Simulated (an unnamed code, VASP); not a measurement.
# Cross-check of Ta24O37 (amorphous TaO1.54) between VASP and the unnamed code, part 2 of 2

Wanted: the spread between two codes on one cell, functional and k mesh. Of the first pair: The structure shown is the start of the unnamed-code relaxation below; VASP solves that cell, so the two are compared at the walk's first step.

VASP 6.6.1 and the unnamed code.

So far: Set-up; the unnamed code: relaxation, PBE.

### 3. VASP: single point, PBE, start cell, pair 1

Level of this step: PBE; plane waves and PAW (Ta_pv, O) (VASP).

The same cell, functional, mesh and smearing now go to VASP, with its own data sets.

Lines of VASP's logs that name or quote its potential files are left out.

INCAR reads:

```
SYSTEM = Ta24O37
PREC = Accurate
ENCUT = 520
EDIFF = 1E-06
NELM = 120
ISMEAR = -1
SIGMA = 0.1
LREAL = Auto
ALGO = Normal
GGA = PE
NBANDS = 288
LASPH = .TRUE.
LORBIT = 11
LWAVE = .FALSE.
LCHARG = .FALSE.
ISIF = 2
GGA_COMPAT = .FALSE.
NCORE = 2
```

POSCAR reads:

```
Ta24O37
1.0
    9.4506200000      0.0000000000      0.0000000000
    0.0000000000      9.4506200000      0.0000000000
    0.0000000000      0.0000000000      9.4506200000
Ta O
24 37
Direct
    0.4835767389      0.1521064226      0.5179448544
    0.4789844476      0.5146646463      0.0548535440
    0.6448148375      0.3760811460      0.4239827652
    0.1221824600      0.2304928142      0.7878107468
    0.2351274308      0.9258969253      0.6444127475
    0.8917404361      0.3119372062      0.9734387797
    0.0881106213      0.8796142475      0.2176894214
    0.1480008719      0.2689770618      0.0742067716
    0.9922417788      0.9137813181      0.7992491498
    0.4736197202      0.8042964377      0.7683411247
    0.5258596790      0.1778190214      0.9227225304
    0.2124410885      0.6132719335      0.2176894214
    0.0083169147      0.8015770394      0.4873542688
    0.4063119668      0.8468756547      0.3579765137
    0.9524031228      0.5562703823      0.3305920670
    0.8223164195      0.5697192354      0.7291373476
    0.2200173110      0.6764318108      0.8029526105
    0.6830345522      0.6980811841      0.1817870150
    0.5507257725      0.1737663772      0.2217526469
    0.2936632729      0.5137969784      0.5511807691
    0.8272049876      0.1549316341      0.3584315103
    0.7728276028      0.2155414142      0.6510154889
    0.9668148756      0.6687180312      0.0504093911
    0.2381854312      0.9691956718      0.9460014264
    0.5991776201      0.8236496653      0.3164765910
    0.8364848021      0.5104744451      0.9443930663
    0.5800254375      0.1425514940      0.7031602159
    0.1531751356      0.4801589737      0.3897945320
    0.1760731042      0.0751167648      0.1340652783
    0.7791552300      0.7815995141      0.0312360459
    0.4657472208      0.9698834574      0.8971792327
    0.7100274903      0.0560174888      0.2171709369
    0.5215848272      0.3825463303      0.9089033312
    0.4308182955      0.3606853307      0.5113209504
    0.0324528973      0.8866190790      0.0090047002
    0.4088832267      0.6572584656      0.9204052221
    0.2996628793      0.8273108008      0.1692693178
    0.2911978262      0.4371882480      0.1045539869
    0.6739240388      0.6929386643      0.7568815591
    0.4586789015      0.9069775316      0.5691795882
    0.4207025571      0.6264985789      0.6605280923
    0.1714596503      0.7019751085      0.5958762494
    0.9338329125      0.3541566585      0.7421629480
    0.9959769835      0.6847064002      0.8213746823
    0.9371448646      0.2243133255      0.1518947963
    0.2753999209      0.1331870290      0.6355350231
    0.7398033145      0.1954686571      0.8931689138
    0.1959871416      0.9077076425      0.4210834845
    0.4103328670      0.0630646455      0.3286768487
    0.7061441472      0.4245118310      0.6280434511
    0.5453822077      0.3830436522      0.2217420656
    0.2047273089      0.4290194717      0.7125352622
    0.0401031890      0.4765401635      0.1310390218
    0.3583045345      0.6481267896      0.3840700398
    0.3003189209      0.1903473000      0.9168604811
    0.9565827427      0.1069665271      0.7197517200
    0.9372824217      0.9553764727      0.3555851362
    0.9137918994      0.6024895721      0.5464826646
    0.8673399206      0.3531620148      0.3778693885
    0.7332534797      0.5656983351      0.3287720806
    0.8737521983      0.8627264666      0.6289851883
```

KPOINTS reads:

```
Automatic mesh
0
Gamma
1 1 1
0 0 0
```

Potentials, in the order of the species: Ta_pv and O (PBE family, release 64).

Started as:

```sh
$ mpirun -np 8 vasp_gam
```

Numbers of over 12 decimals in the logs are rounded to 6 here.

The program printed:

```text
[banner, memory and clock lines left out]
running    8 mpi-ranks, on    1 nodes
[...]
LDA part: xc-table for (Slater+PW92), standard interpolation
 POSCAR, INCAR and KPOINTS ok, starting setup
[...]
entering main loop
       N       E                     dE             d eps       ncg     rms          rms(c)
DAV:   1     0.649535915518E+04    0.64954E+04   -0.30595E+05   576   0.184E+03
DAV:   2     0.235305345735E+02   -0.64718E+04   -0.62465E+04   664   0.557E+02
DAV:   3    -0.665804942928E+03   -0.68934E+03   -0.67754E+03   672   0.172E+02
DAV:   4    -0.688827940895E+03   -0.23023E+02   -0.22611E+02   672   0.310E+01
[...]
DAV:  20    -0.591714901695E+03   -0.61937E-05   -0.14760E-05   672   0.106E-02    0.785E-03
DAV:  21    -0.591714903788E+03   -0.20927E-05   -0.70143E-06   568   0.693E-03    0.477E-03
DAV:  22    -0.591714904566E+03   -0.77814E-06   -0.32790E-06   528   0.426E-03
   1 F= -.59171490E+03 E0= -.59135431E+03  d E =-.721196E+00
```

Parts of OUTCAR (step 3):

```text
  Total        7.3036042      4.6486574     15.8389988      2.0654273      3.0428309      3.2432997
  in kB       13.8633092      8.8238317     30.0647367      3.9204832      5.7757382      6.1562572
  external PRESSURE =      17.5839592 kB  Pullay stress =       0.0000000 kB

 POSITION                                       TOTAL-FORCE (eV/Angst)
 -----------------------------------------------------------------------------------
      4.57010      1.43750      4.89490        -1.148045      0.220850      1.253023
      4.52670      4.86390      0.51840        -1.637337     -0.799714     -0.930046
      6.09390      3.55420      4.00690        -0.324820     -0.070494     -0.748300
      1.15470      2.17830      7.44530         0.488888      0.107645     -0.973521
      2.22210      8.75030      6.09010        -0.728955      0.921545     -0.459559
      8.42750      2.94800      9.19960        -1.620191      0.303025      0.142583
      0.83270      8.31290      2.05730         0.426093      0.885555     -0.448888
      1.39870      2.54200      0.70130         0.287072      0.497255     -0.174680
      9.37730      8.63580      7.55340        -1.282508      0.237913     -1.938802
      4.47600      7.60110      7.26130         0.172524      0.107733      0.374945
      4.96970      1.68050      8.72030        -0.776150      0.873801     -0.059112
      2.00770      5.79580      2.05730         0.384949     -1.186290     -0.612340
      0.07860      7.57540      4.60580        -0.638469      0.328925      2.443829
      3.83990      8.00350      3.38310        -0.649992      0.685696      0.481137
[...]
-----------------------------------------------------------------------------------
    total drift:                               -0.014546     -0.008487      0.012765

  FREE ENERGIE OF THE ION-ELECTRON SYSTEM (eV)
  ---------------------------------------------------
  free  energy   TOTEN  =      -591.7149045662 eV

  energy  without entropy=     -590.9937083953  energy(sigma->0) =     -591.35430648

[... 3 further parts left out ...]
[key lines of the parts left out:]
E-fermi :   4.7440
```

The run ends at a pressure of 1.76 GPa, with forces up to 2.5 eV/Å.

### 4. Side by side

Known differences besides the potentials themselves: the data sets hold 534 valence electrons in the unnamed code (on its default PAW (the set named soft_2) files) and 486 in VASP; the cutoff is 420 eV in the unnamed code and 520 eV in VASP (PREC = Accurate, projectors in real space). Total energies have different zeros and are not compared.

Forces on 10 of the 61 atoms, those with the largest forces and the largest differences (eV/Å; atoms numbered as in POSCAR):

| atom | unnamed code x, y, z | VASP x, y, z |
| --- | --- | --- |
| Ta1 | -1.139, 0.234, 1.279 | -1.148, 0.221, 1.253 |
| Ta2 | -1.705, -0.901, -1.034 | -1.637, -0.800, -0.930 |
| Ta6 | -1.662, 0.299, 0.185 | -1.620, 0.303, 0.143 |
| Ta9 | -1.300, 0.242, -1.970 | -1.283, 0.238, -1.939 |
| Ta13 | -0.680, 0.386, 2.513 | -0.638, 0.329, 2.444 |
| Ta18 | 1.567, 0.758, 0.916 | 1.490, 0.679, 0.907 |
| Ta24 | 1.309, 0.599, 1.111 | 1.325, 0.567, 1.081 |
| O30 | 0.055, -0.164, -0.279 | 0.105, -0.063, -0.420 |
| O32 | -0.188, 0.067, -0.405 | -0.117, -0.079, -0.468 |
| O39 | 0.426, -0.108, -0.327 | 0.304, 0.005, -0.310 |

The forces differ by 45 meV/Å r.m.s., which is 7.4 % of the r.m.s. force of 0.607 eV/Å (both taken over all components).

### 5. The unnamed code: relaxation, PBE

This run makes the geometry at which the two programs are then compared. The cell compared in this pair holds 814.60 Å³, against 844.07 Å³ for the pair before.

The structure compared here is the end of the unnamed-code relaxation.

This is the run of step 2 again, met here at its other cell.

### 6. VASP: single point, PBE, relaxed cell, pair 2

The same cell, functional, mesh and smearing now go to VASP, with its own data sets.

Changes to INCAR since step 3:

```diff
@@ -2,3 +2,3 @@
 PREC = Accurate
-ENCUT = 520
+ENCUT = 600
 EDIFF = 1E-06
```

POSCAR reads:

```
Ta24O37
1.0
    9.5681230000      0.1167040000      0.2796720000
    0.1167040000      8.8286730000      0.2250130000
    0.2796720000      0.2250130000      9.6585340000
Ta O
24 37
Direct
    0.5112900000      0.1356300000      0.5161300000
    0.4917800000      0.4479800000      0.0049400000
    0.6510100000      0.4205300000      0.4129300000
    0.1704100000      0.2225000000      0.7755900000
    0.2536000000      0.9193500000      0.6728500000
    0.8170000000      0.2851000000      0.0324700000
    0.0710300000      0.8704900000      0.2135600000
    0.1345200000      0.2787100000      0.0655200000
    0.9951900000      0.9707100000      0.8031500000
    0.4755800000      0.7150200000      0.8221400000
    0.5528300000      0.1230400000      0.9417000000
    0.2375500000      0.5920200000      0.1995300000
    0.0219000000      0.8406300000      0.5164000000
    0.3889100000      0.9059700000      0.3175200000
    0.9667700000      0.5768800000      0.3404000000
    0.8095000000      0.6004500000      0.7226400000
    0.1777100000      0.6166600000      0.8152000000
    0.6597700000      0.6600000000      0.1374200000
    0.5667400000      0.2134400000      0.2146200000
    0.3158400000      0.5329400000      0.5289700000
    0.8208800000      0.1657900000      0.3425300000
    0.7607500000      0.2447100000      0.7016500000
    0.9795200000      0.6501400000      0.0381400000
    0.2610700000      0.9510900000      0.9555700000
    0.5473900000      0.8163700000      0.2202700000
    0.8123300000      0.4943600000      0.0817000000
    0.6049800000      0.1015900000      0.6900100000
    0.1610000000      0.4891800000      0.3927100000
    0.1829700000      0.0744300000      0.1291300000
    0.7817300000      0.7731000000      0.0220700000
    0.4809100000      0.9059500000      0.9298600000
    0.6474600000      0.0470600000      0.3631400000
    0.5762700000      0.3286700000      0.8446300000
    0.4570700000      0.3620100000      0.5093100000
    0.0334300000      0.8884300000      0.0062000000
    0.3505900000      0.5273400000      0.8761800000
    0.2777700000      0.8182500000      0.1534400000
    0.3058700000      0.3894300000      0.1145600000
    0.6654600000      0.7430500000      0.7373200000
    0.4390300000      0.9118600000      0.5089200000
    0.4415900000      0.6302200000      0.6365300000
    0.1832000000      0.7094900000      0.6050600000
    0.8328600000      0.4087800000      0.8287700000
    0.9655200000      0.6959300000      0.8090900000
    0.9470600000      0.2058100000      0.1670500000
    0.3140300000      0.1337800000      0.6290900000
    0.7685700000      0.1223000000      0.8933900000
    0.1840100000      0.9196200000      0.3903600000
    0.3964600000      0.1279900000      0.3252700000
    0.7138700000      0.4508700000      0.6090800000
    0.5469600000      0.4434300000      0.2260900000
    0.1826900000      0.4309600000      0.6798100000
    0.0549500000      0.4737800000      0.1651900000
    0.3556000000      0.6641600000      0.3593400000
    0.3434500000      0.1596600000      0.8971400000
    0.9680700000      0.1926900000      0.7045100000
    0.9341100000      0.9693700000      0.3567000000
    0.9208000000      0.6371100000      0.5459100000
    0.8706700000      0.3653800000      0.3937200000
    0.7490900000      0.6090600000      0.3233800000
    0.8842800000      0.9326900000      0.6394600000
```

KPOINTS is that of step 3.

Started as:

```sh
$ mpirun -np 8 vasp_gam
```

The program printed:

```text
[... set-up lines as in an earlier step ...]
 entering main loop
       N       E                     dE             d eps       ncg     rms          rms(c)
DAV:   1     0.692441061342E+04    0.69244E+04   -0.33159E+05   576   0.206E+03
DAV:   2     0.114976842831E+03   -0.68094E+04   -0.65694E+04   648   0.597E+02
DAV:   3    -0.666995609849E+03   -0.78197E+03   -0.76783E+03   664   0.186E+02
DAV:   4    -0.696276537908E+03   -0.29281E+02   -0.28727E+02   672   0.350E+01
[...]
DAV:  18    -0.598553231070E+03   -0.70259E-05   -0.27176E-05   680   0.125E-02    0.693E-03
DAV:  19    -0.598553233809E+03   -0.27385E-05   -0.75091E-06   544   0.704E-03    0.559E-03
DAV:  20    -0.598553234013E+03   -0.20405E-06   -0.24029E-06   448   0.442E-03
   1 F= -.59855323E+03 E0= -.59831470E+03  d E =-.477064E+00
```

OUTCAR, selected parts (step 6):

```text
  Total        2.5412740      2.4289252      2.0329506      0.2102634     -0.0406405      0.0419754
  in kB        4.9982373      4.7772671      3.9984549      0.4135510     -0.0799327      0.0825582
  external PRESSURE =       4.5913198 kB  Pullay stress =       0.0000000 kB

 POSITION                                       TOTAL-FORCE (eV/Angst)
 -----------------------------------------------------------------------------------
      5.05226      1.37324      5.15857        -0.024162      0.015502      0.000533
      4.75907      4.01357      0.28605         0.032426      0.021326      0.038676
      6.39351      3.88161      4.26499        -0.031216     -0.014452      0.028217
      1.87338      2.15879      7.58879        -0.020383     -0.010363      0.038697
      2.72195      8.29764      6.77654        -0.013970     -0.036273      0.016938
      7.85951      2.61971      0.60626        -0.040770     -0.029602     -0.038274
      0.84094      7.74161      2.27841        -0.033646     -0.020334      0.011187
      1.33795      2.49108      0.73316        -0.031108      0.043504     -0.044225
      9.86000      8.86694      8.25400         0.023921     -0.009689      0.040231
      4.86378      6.55317      8.23456        -0.021229      0.024556      0.024022
      5.56727      1.36269      9.27774        -0.010362     -0.051231      0.031539
      2.39780      5.29937      2.12682         0.019203      0.020364     -0.019293
      0.45207      7.54040      5.18294         0.051518     -0.046298     -0.042451
      3.91567      8.11535      3.37940        -0.057746     -0.023697     -0.071304
[...]
-----------------------------------------------------------------------------------
    total drift:                                0.005009     -0.004008      0.004296

  FREE ENERGIE OF THE ION-ELECTRON SYSTEM (eV)
  ---------------------------------------------------
  free  energy   TOTEN  =      -598.5532340128 eV

  energy  without entropy=     -598.0761695951  energy(sigma->0) =     -598.31470180

[... 1 part as in an earlier step ...]

[... 2 further parts left out ...]
[key lines of the parts left out:]
E-fermi :   4.9773
```

The run ends at a pressure of 0.46 GPa, with forces up to 0.18 eV/Å.

### 7. Comparison

What differs besides the data sets and the points named for the pairs above, as far as they apply: the data sets hold 534 valence electrons in the unnamed code (on its default PAW (the set named soft_2) files) and 486 in VASP; the cutoff is 420 eV in the unnamed code and 600 eV in VASP (PREC = Accurate, projectors in real space). Total energies have different zeros and are not compared.

Compared:

| quantity | unnamed code | VASP | difference |
| --- | --- | --- | --- |
| pressure (GPa) | -0.01 | 0.46 | -0.47 |

Forces on 7 of the 61 atoms, those with the largest forces and the largest differences (eV/Å; atoms numbered as in POSCAR):

| atom | unnamed code x, y, z | VASP x, y, z |
| --- | --- | --- |
| Ta18 | -0.004, 0.001, -0.002 | -0.114, -0.123, 0.044 |
| Ta20 | -0.009, -0.010, 0.008 | -0.072, -0.080, -0.024 |
| O30 | -0.007, -0.003, 0.000 | 0.087, 0.119, -0.111 |
| O39 | -0.002, 0.006, -0.007 | -0.082, 0.128, -0.012 |
| O40 | 0.006, 0.001, 0.009 | 0.027, -0.029, 0.098 |
| O41 | 0.011, 0.001, -0.005 | 0.086, 0.048, 0.044 |
| O61 | -0.003, 0.004, 0.005 | -0.116, 0.052, 0.025 |

The forces differ by 39 meV/Å r.m.s., where the r.m.s. force is 0.006 eV/Å in the unnamed code and 0.040 eV/Å in VASP: the atoms lie near their places of rest in the unnamed code, so a percentage would say little (all taken over all components).

### 8. Outcome

* r.m.s. force difference (single point, PBE, start cell, pair 1): 7.4 % of the r.m.s. force
* r.m.s. force difference (single point, PBE, relaxed cell, pair 2): 39 meV/Å

The r.m.s. force difference is 39 meV/Å (single point, PBE, relaxed cell, pair 2), beyond the 12 meV/Å picked in this series as the mark of a large difference. The data sets hold unlike numbers of valence electrons (534 in the unnamed code and 486 in VASP), so part of the differences may come from the potentials. What causes the difference of the single point, PBE, start cell, pair 1 pair stays open here. What causes the difference of the single point, PBE, relaxed cell, pair 2 pair stays open here. Such differences can come from data sets, numerical settings and the points named under the comparisons, not from the functional's error against experiment.

[Lines on the potential files, build, host, timing and source positions are cut from VASP's logs without a mark.]

[Logs are printed without paths, hosts, clocks, repeated set-up lines and the standing remarks that a program may print on its own settings, such as how far it seeks lower states.]

[Hosts, paths, dates, database ids (printed as entryN), source tags and the programs' standing remarks are cut or masked in the printed files.]

[VASP runs that did not converge can be left out without a line of their own.]
